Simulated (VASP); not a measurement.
# Sn2SeS (P4/mmm) in VASP: a series of runs, part 2 of 2

VASP 6.6.1. The steps go on from the part before.

## Step 3: Single point, PBE, non-collinear spin, zero start, spin-orbit coupling

Input file INCAR:

```
ALGO = Normal
EDIFF = 1E-6
ENCUT = 500
GGA = PE
GGA_COMPAT = False
ISIF = 2
ISMEAR = -1
LASPH = True
LCHARG = False
LORBIT = 11
LORBMOM = True
LREAL = False
LSORBIT = True
LWAVE = False
MAGMOM = 0 0 0 0 0 0 0 0 0 0 0 0
NBANDS = 54
NELM = 200
PREC = Accurate
SIGMA = 0.02
```

Input file KPOINTS:

```
k-points
0
Gamma
  4 4 4
```

Input file POSCAR:

```
Sn2SeS
1.0
    4.1743298384      0.0000000000      0.0000000000
    0.0000000000      4.1743298384      0.0000000000
    0.0000000000      0.0000000000      5.9301221255
S Sn Se
1 2 1
Direct
    0.0000000000      0.0000000000      0.0000000000
    0.0000000000      0.0000000000      0.5000000000
    0.5000000000      0.5000000000      0.0000000000
    0.5000000000      0.5000000000      0.5000000000
```

Potentials or basis: VASP PAW PBE potentials, release 64 (S, Sn_d, Se).

Run with:

```
$ cat potpaw_PBE.64/S/POTCAR potpaw_PBE.64/Sn_d/POTCAR potpaw_PBE.64/Se/POTCAR > POTCAR
$ mpirun -np 1 vasp_ncl > vasp.out
```

OUTCAR:

```text
EDIFF = 1E-6
   ENCUT = 500
   GGA = PE
   ISIF = 2
   ISMEAR = -1
   LASPH = True
   LORBIT = 11
   LREAL = False
   LSORBIT = True
   NELM = 200
   PREC = Accurate

 ion  position               nearest neighbor table
   1  0.000  0.000  0.000-   3 2.95   3 2.95   3 2.95   3 2.95   2 2.97   2 2.97
   2  0.000  0.000  0.500-   4 2.95   4 2.95   4 2.95   4 2.95   1 2.97   1 2.97
   3  0.500  0.500  0.000-   1 2.95   1 2.95   1 2.95   1 2.95   4 2.97   4 2.97
   4  0.500  0.500  0.500-   2 2.95   2 2.95   2 2.95   2 2.95   3 2.97   3 2.97

  LATTYP: Found a simple tetragonal cell.
 ALAT       =     4.1743298384
 C/A-ratio  =     1.4206165672

  Lattice vectors:

 A1 = (   4.1743298384,   0.0000000000,   0.0000000000)
 A2 = (   0.0000000000,   4.1743298384,   0.0000000000)
 A3 = (   0.0000000000,   0.0000000000,   5.9301221255)

Analysis of symmetry for initial positions (statically):
=====================================================================
 Subroutine PRICEL returns:
 Original cell was already a primitive cell.

 Routine SETGRP: Setting up the symmetry group for a
 simple tetragonal supercell.

 Subroutine GETGRP returns: Found 16 space group operations
 (whereof 16 operations were pure point group operations)
 out of a pool of 16 trial point group operations.

The static configuration has the point symmetry D_4h.

Analysis of symmetry for dynamics (positions and initial velocities):
=====================================================================
 Subroutine PRICEL returns:
 Original cell was already a primitive cell.

 Routine SETGRP: Setting up the symmetry group for a
 simple tetragonal supercell.

 Subroutine GETGRP returns: Found 16 space group operations
 (whereof 16 operations were pure point group operations)
 out of a pool of 16 trial point group operations.

The dynamic configuration has the point symmetry D_4h.

Analysis of structural, dynamic, and magnetic symmetry:
=====================================================================
 Subroutine PRICEL returns:
 Original cell was already a primitive cell.

 Routine SETGRP: Setting up the symmetry group for a
 simple tetragonal supercell.

 Subroutine GETGRP returns: Found 16 space group operations
 (whereof 16 operations were pure point group operations)
 out of a pool of 16 trial point group operations.

The overall configuration has the point symmetry D_4h.

 Subroutine INISYM returns: Found 16 space group operations
 (whereof 16 operations are pure point group operations),
 and found     1 'primitive' translations

----------------------------------------------------------------------------------------

                                     Primitive cell

  volume of cell :     103.3326

  direct lattice vectors                    reciprocal lattice vectors
     4.174329838  0.000000000  0.000000000     0.239559412  0.000000000  0.000000000
     0.000000000  4.174329838  0.000000000     0.000000000  0.239559412  0.000000000
     0.000000000  0.000000000  5.930122125     0.000000000  0.000000000  0.168630591
[... 1134 lines left out ...]
  -------------------------------------------------------------------------------------
  Total        0.5245400      0.5245400      0.1035331      0.0000000      0.0000000      0.0000000
  in kB        8.1330236      8.1330236      1.6052865      0.0000000      0.0000000      0.0000000
  external PRESSURE =       5.9571112 kB  Pullay stress =       0.0000000 kB

 VOLUME and BASIS-vectors are now :
 -----------------------------------------------------------------------------
  energy-cutoff  :      500.00
  volume of cell :      103.33
      direct lattice vectors                 reciprocal lattice vectors
     4.174329838  0.000000000  0.000000000     0.239559412  0.000000000  0.000000000
     0.000000000  4.174329838  0.000000000     0.000000000  0.239559412  0.000000000
     0.000000000  0.000000000  5.930122125     0.000000000  0.000000000  0.168630591

 POSITION                                       TOTAL-FORCE (eV/Angst)
 -----------------------------------------------------------------------------------
      0.00000      0.00000      0.00000         0.000000      0.000000      0.000000
      0.00000      0.00000      2.96506         0.000000      0.000000      0.000000
      2.08716      2.08716      0.00000         0.000000      0.000000      0.000000
      2.08716      2.08716      2.96506         0.000000      0.000000      0.000000
 -----------------------------------------------------------------------------------
    total drift:                                0.000000      0.000000      0.000000

  FREE ENERGIE OF THE ION-ELECTRON SYSTEM (eV)
  ---------------------------------------------------
  free  energy   TOTEN  =       -17.0514237188 eV

  energy  without entropy=      -17.0514236060  energy(sigma->0) =      -17.05142366

 orbital moment (x)

 # of ion     p       d       tot
 ----------------------------------------
  1         0.000   0.000   0.000
  2         0.000   0.000   0.000
  3         0.000   0.000   0.000
  4         0.000  -0.000  -0.000
 ----------------------------------------
            0.000   0.000   0.000

 orbital moment (y)

 # of ion     p       d       tot
 ----------------------------------------
  1        -0.000   0.000  -0.000
  2         0.000   0.000   0.000
  3         0.000  -0.000  -0.000
  4         0.000   0.000   0.000
 ----------------------------------------
           -0.000   0.000   0.000

 orbital moment (z)

 # of ion     p       d       tot
 ----------------------------------------
  1         0.000   0.000   0.000
  2         0.000   0.000   0.000
  3         0.000   0.000   0.000
  4         0.000   0.000   0.000
 ----------------------------------------
            0.000   0.000   0.000

 Spin-Orbit-Coupling matrix elements

 Ion:    1  E_soc:     -0.0024741
 l=   1
     0.0000000    -0.0004358    -0.0003654
    -0.0004358     0.0000000    -0.0004358
    -0.0003654    -0.0004358     0.0000000
 l=   2
     0.0000000     0.0000000     0.0000000     0.0000000     0.0000000
     0.0000000     0.0000000     0.0000000     0.0000000     0.0000000
     0.0000000     0.0000000     0.0000000     0.0000000     0.0000000
     0.0000000     0.0000000     0.0000000     0.0000000     0.0000000
     0.0000000     0.0000000     0.0000000     0.0000000     0.0000000
 l=   3
     0.0000000     0.0000000     0.0000000     0.0000000     0.0000000     0.0000000     0.0000000
     0.0000000     0.0000000     0.0000000     0.0000000     0.0000000     0.0000000     0.0000000
     0.0000000     0.0000000     0.0000000     0.0000000     0.0000000     0.0000000     0.0000000
     0.0000000     0.0000000     0.0000000     0.0000000     0.0000000     0.0000000     0.0000000
[... 49 lines left out ...]
 l=   2
     0.0000000     0.0000025     0.0000000     0.0000025     0.0000140
     0.0000025     0.0000000     0.0000098    -0.0000018    -0.0000025
     0.0000000     0.0000098     0.0000000     0.0000098     0.0000000
     0.0000025    -0.0000018     0.0000098     0.0000000    -0.0000025
     0.0000140    -0.0000025     0.0000000    -0.0000025     0.0000000
 l=   3
     0.0000000     0.0000000     0.0000000     0.0000000     0.0000000     0.0000000     0.0000000
     0.0000000     0.0000000     0.0000000     0.0000000     0.0000000     0.0000000     0.0000000
     0.0000000     0.0000000     0.0000000     0.0000000     0.0000000     0.0000000     0.0000000
     0.0000000     0.0000000     0.0000000     0.0000000     0.0000000     0.0000000     0.0000000
     0.0000000     0.0000000     0.0000000     0.0000000     0.0000000     0.0000000     0.0000000
     0.0000000     0.0000000     0.0000000     0.0000000     0.0000000     0.0000000     0.0000000
     0.0000000     0.0000000     0.0000000     0.0000000     0.0000000     0.0000000     0.0000000

 total charge

# of ion       s       p       d       tot
------------------------------------------
    1        1.363   2.283   0.000   3.646
    2        1.384   0.679   9.995  12.058
    3        1.392   0.642   9.991  12.025
    4        1.482   2.301   0.031   3.814
--------------------------------------------------
tot          5.621   5.905  20.017  31.544

 magnetization (x)

# of ion       s       p       d       tot
------------------------------------------
    1       -0.000   0.000   0.000  -0.000
    2       -0.000   0.000   0.000  -0.000
    3        0.000   0.000   0.000   0.000
    4        0.000   0.000   0.000   0.000
--------------------------------------------------
tot         -0.000   0.000   0.000  -0.000

 magnetization (y)

# of ion       s       p       d       tot
------------------------------------------
    1       -0.000   0.000   0.000   0.000
    2        0.000   0.000   0.000   0.000
    3        0.000  -0.000   0.000   0.000
    4        0.000   0.000   0.000   0.000
--------------------------------------------------
tot         -0.000   0.000   0.000   0.000

 magnetization (z)

# of ion       s       p       d       tot
------------------------------------------
    1        0.000   0.000   0.000   0.000
    2       -0.000   0.000   0.000  -0.000
    3        0.000  -0.000  -0.000  -0.000
    4        0.000   0.000  -0.000   0.000
--------------------------------------------------
tot          0.000  -0.000  -0.000  -0.000
```

stdout:

```text
POSCAR found type information on POSCAR S SnSe
 POSCAR found :  3 types and       4 ions
 scaLAPACK will be used
 LDA part: xc-table for (Slater+PW92), standard interpolation
 POSCAR, INCAR and KPOINTS ok, starting setup
 FFT: planning ... GRIDC
 FFT: planning ... GRID_SOFT
 FFT: planning ... GRID
 WAVECAR not read
 entering main loop
```

It took 2 min on 1 thread of Intel Xeon 6975P-C (Granite Rapids), shared host; peak memory 0.43 GiB.

What came out:

```yaml
Free_energy: -17.0514 eV
Pressure: 0.6 GPa
Net_moment: 0.00 μB per cell
Valence_electrons_inside_the_program's_atomic_spheres: S 3.65; Sn 12.06, 12.03; Se 3.81
```

Stress tensor (GPa, compression positive):
```
0.81 0.00 0.00
0.00 0.81 0.00
0.00 0.00 0.16
```

Moments on the atoms (μB; x, y, z):
```
S   0.00 0.00 0.00
Sn  0.00 0.00 0.00
Sn  0.00 0.00 0.00
Se  0.00 0.00 0.00
```

Caveat: the k points lie up to 0.38 Å⁻¹ apart.
